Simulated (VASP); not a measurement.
Data:

```xyz
2
Lattice="0.0000 2.5416 2.5416 2.5416 0.0000 2.5416 2.5416 2.5416 0.0000" Properties=species:S:1:pos:R:3 pbc="T T T"
Eu    -0.0077    -0.0142    -0.0137
O      2.5492     2.5557     2.5553
```

These are PBE GGA, VASP's PBE PAW potentials (set 64) (plane waves; VASP) values and carry that method's errors. Settings: 400 eV cut-off, 8×8×8 Γ-centred mesh, Gaussian smearing of 0.10 eV, potentials Eu O.

At this cut-off the stress carries a Pulay error, which pulls relaxed volumes low. The run has a spin-polarised start. Other spin orders were not tried in this run.

Problem. Give the stress tensor in GPa (positive for a compressed cell).

Solution. 
```
-5.03   0.00   0.00
 0.00  -4.97   0.00
 0.00   0.00  -4.98
```
The pressure is its mean diagonal, -5.00 GPa.

The structure comes from a computed database's EuO entry; how it stands against other phases isn't given here. The cell was not relaxed at this level, atoms are displaced from their ideal sites.
